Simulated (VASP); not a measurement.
Level of theory: AM05 GGA, VASP's PBE PAW potentials (set 64) (plane waves; VASP).

The input files of a VASP run:

INCAR:
```
ICHARG  =  11   # fixed density
LASPH  =  .TRUE.
GGA  =  AM
SYSTEM  =  As
SIGMA  =  0.05
LREAL  =  .FALSE.   # projection in real space or not
LWAVE  =  .FALSE.
ISMEAR  =  0
EDIFF  =  1E-7   # SCF stop (eV)
LCHARG  =  .FALSE.
LORBIT  =  11   # lm-projected
PREC  =  Accurate
LMAXMIX  =  4
ALGO  =  Normal
ENCUT  =  520   # plane-wave cut-off (eV)
NELM  =  100
```

**POSCAR**
```
As
3.5513640
  0.9999999371  -0.5323901240  -0.0130338156
  0.9999999371   0.5323901240  -0.0130338156
  0.7280448695   0.0000000000   0.8680780705
As
2
Cartesian
  0.6276165869   0.0000000000   0.1937137282
  2.1004281568   0.0000000000   0.6482967111
```

### KPOINTS
```
k-points along high-symmetry lines
12
Line-mode
Reciprocal
  0.000000   0.000000   0.000000 ! GAMMA
  0.500000   0.500000   0.500000 ! T

  0.500000   0.500000   0.500000 ! T
  0.769824   0.230176   0.500000 ! H_2

  0.500000  -0.230176   0.230176 ! H_0
  0.500000   0.000000   0.000000 ! L

  0.500000   0.000000   0.000000 ! L
  0.000000   0.000000   0.000000 ! GAMMA

  0.000000   0.000000   0.000000 ! GAMMA
  0.365088  -0.365088  -0.000000 ! S_0

  0.634912  -0.000000   0.365088 ! S_2
  0.500000  -0.000000   0.500000 ! F

  0.500000  -0.000000   0.500000 ! F
  0.000000   0.000000   0.000000 ! GAMMA
```

POTCAR, in this order: As (PBE.64 set). Program: vasp_std. Read from the step before: CHGCAR.

The run wrote:

**OUTCAR**
```
 ion  position               nearest neighbor table
   1  0.230  0.230  0.230-   2 2.53   2 2.53   2 2.53
   2  0.770  0.770  0.770-   1 2.53   1 2.53   1 2.53
  LATTYP: Found a trigonal (rhomboedric) cell.
 ALAT       =     4.0235700288
 COS(alpha) =     0.5583713509
 Subroutine PRICEL returns:
 Original cell was already a primitive cell.
 Subroutine GETGRP returns: Found 12 space group operations
The static configuration has the point symmetry D_3d.
The dynamic configuration has the point symmetry D_3d.
 Subroutine INISYM returns: Found 12 space group operations
   k-points           NKPTS =     84   k-points in BZ     NKDIM =     84   number of bands    NBANDS=      9
   number of dos      NEDOS =    301   number of ions     NIONS =      2
   total plane-waves  NPLWV =  27000
   dimension x,y,z NGX =    30 NGY =   30 NGZ =   30
   dimension x,y,z NGXF=    60 NGYF=   60 NGZF=   60
   ions per type =               2
   PREC   = accura    normal or accurate (medium, high low for compatibility)
   ISTART =      0    job   : 0-new  1-cont  2-samecut
   ICHARG =     11    charge: 1-file 2-atom 10-const
   ISPIN  =      1    spin polarized calculation?
   LNONCOLLINEAR =      F non collinear calculations
   LSORBIT =      F    spin-orbit coupling
   INIWAV =      1    electr: 0-lowe 1-rand  2-diag
   ENCUT  =  520.0 eV  38.22 Ry    6.18 a.u.   7.48  7.48  7.48*2*pi/ulx,y,z
   NELM   =    100;   NELMIN=  2; NELMDL= -5     # of ELM steps
   EDIFF  = 0.1E-06   stopping-criterion for ELM
   LREAL  =      F    real-space projection
   NLSPLINE    = F    spline interpolate recip. space projectors
   LMAXMIX     =    4 max onsite mixed and CHGCAR
   VOSKOWN=      0    Vosko Wilk Nusair interpolation
   EDIFFG = 0.1E-05   stopping-criterion for IOM
   NSW    =      0    number of steps for IOM
   NBLOCK =      1;   KBLOCK =      1    inner block; outer block
   IBRION =     -1    ionic relax: 0-MD 1-quasi-New 2-CG
   NFREE  =      0    steps in history (QN), initial steepest desc. (CG)
   ISIF   =      2    stress and relaxation
   ISYM   =      2    0-nonsym 1-usesym 2-fastsym
   TEIN   =    0.0    initial temperature
   TEBEG  =    0.0;   TEEND  =   0.0 temperature during run
   SMASS  =  -3.00    Nose mass-parameter (am)
   PSTRESS=    0.0 pullay stress
   NELECT =      10.0000    total number of electrons
   EFERMI =   0.00;   METHOD = LEGACY
   ISMEAR =     0;   SIGMA  =   0.05  broadening in eV -4-tet -1-fermi 0-gaus
   IALGO  =     38    algorithm
   LDIAG  =      T    sub-space diagonalisation (order eigenvalues)
   IMIX   =      4    mixing-type and parameters
     AMIX     =   0.40;   BMIX     =  1.00
     AMIX_MAG =   1.60;   BMIX_MAG =  1.00
     AMIN     =   0.10
   GGA     = AM    functional components
   VOSKOWN =     0    Vosko Wilk Nusair interpolation
   LHFCALC =     F    Hartree Fock is set to
   LHFONE  =     F    Hartree Fock one center treatment
   AEXX    =    0.0000 exact exchange contribution
   IVDW    =     0    specifies the selected vdW correction
   LEPSILON=     F    determine dielectric tensor
   LRPA    =     F    only Hartree local field effects (RPA)
  energy-cutoff  :      520.00
  volume of cell :       41.85
      direct lattice vectors                 reciprocal lattice vectors
     3.551363777 -1.890711121 -0.046287823     0.139268600 -0.264450764 -0.116802616
     3.551363777  1.890711121 -0.046287823     0.139268600  0.264450764 -0.116802616
     2.585552340  0.000000000  3.082861209     0.004182115  0.000000000  0.320866512
 k-point     1 :   0.0000 0.0000 0.0000  plane waves:    1129
 k-point     2 :   0.0455 0.0455 0.0455  plane waves:    1129
 k-point     3 :   0.0909 0.0909 0.0909  plane waves:    1123
 k-point     4 :   0.1364 0.1364 0.1364  plane waves:    1132
 k-point     5 :   0.1818 0.1818 0.1818  plane waves:    1114
 k-point     6 :   0.2273 0.2273 0.2273  plane waves:    1114
 k-point     7 :   0.2727 0.2727 0.2727  plane waves:    1114
 k-point     8 :   0.3182 0.3182 0.3182  plane waves:    1113
 k-point     9 :   0.3636 0.3636 0.3636  plane waves:    1107
...
```

### OSZICAR
```
       N       E                     dE             d eps       ncg     rms          rms(c)
DAV:   1     0.349681692061E+02    0.34968E+02   -0.43896E+03  1512   0.915E+02
DAV:   2    -0.610649747791E+01   -0.41075E+02   -0.39560E+02  2431   0.123E+02
DAV:   3    -0.722153511546E+01   -0.11150E+01   -0.11118E+01  1746   0.257E+01
DAV:   4    -0.722660677378E+01   -0.50717E-02   -0.50703E-02  2025   0.177E+00
DAV:   5    -0.722661660198E+01   -0.98282E-05   -0.98272E-05  1738   0.691E-02
DAV:   6    -0.722661665179E+01   -0.49803E-07   -0.49917E-07  1964   0.426E-03
   1 F= -.72266167E+01 E0= -.72262247E+01  d E =-.783837E-03
```

**OUTCAR**
```
 val. band max:        5.3581402284   @ k =   0.5000   0.0000  -0.0000

 cond. band min:       5.4153389265   @ k =   0.5736   0.4264   0.5000



 k-point     1 :       0.0000    0.0000    0.0000
  band No.  band energies     occupation
      1      -9.4836      2.00000
      2       0.0773      2.00000
      3       3.2438      2.00000
      4       3.5811      2.00000
      5       3.5811      2.00000
      6       7.7001      0.00000
      7       8.7494      0.00000
      8       8.7494      0.00000
      9      12.1277      0.00000

 k-point     2 :       0.0455    0.0455    0.0455
  band No.  band energies     occupation
      1      -9.4623      2.00000
      2      -0.0762      2.00000
      3       3.3550      2.00000
      4       3.5838      2.00000
      5       3.5838      2.00000
      6       7.7021      0.00000
      7       8.6742      0.00000
      8       8.6742      0.00000
      9      12.1645      0.00000

 k-point     3 :       0.0909    0.0909    0.0909
  band No.  band energies     occupation
      1      -9.3986      2.00000
      2      -0.4745      2.00000
      3       3.5923      2.00000
      4       3.5923      2.00000
      5       3.6250      2.00000
      6       7.7077      0.00000
      7       8.4650      0.00000
      8       8.4650      0.00000
      9      12.2016      0.00000

 k-point     4 :       0.1364    0.1364    0.1364
  band No.  band energies     occupation
      1      -9.2936      2.00000
      2      -1.0101      2.00000
      3       3.6078      2.00000
      4       3.6078      2.00000
      5       3.9447      2.00000
      6       7.7129      0.00000
      7       8.1610      0.00000
      8       8.1610      0.00000
      9      11.9739      0.00000

 k-point     5 :       0.1818    0.1818    0.1818
  band No.  band energies     occupation
      1      -9.1491      2.00000
      2      -1.6073      2.00000
      3       3.6317      2.00000
      4       3.6317      2.00000
...
```

The density is held fixed in this step, so its total energy and stress have no physical meaning.

The compound is As in the a7 structure. It was relaxed first. It comes out metallic, with no gap: the "val. band max" and "cond. band min" in the log are only the highest filled and lowest empty levels among the sampled k-points, so their difference isn't a band gap.
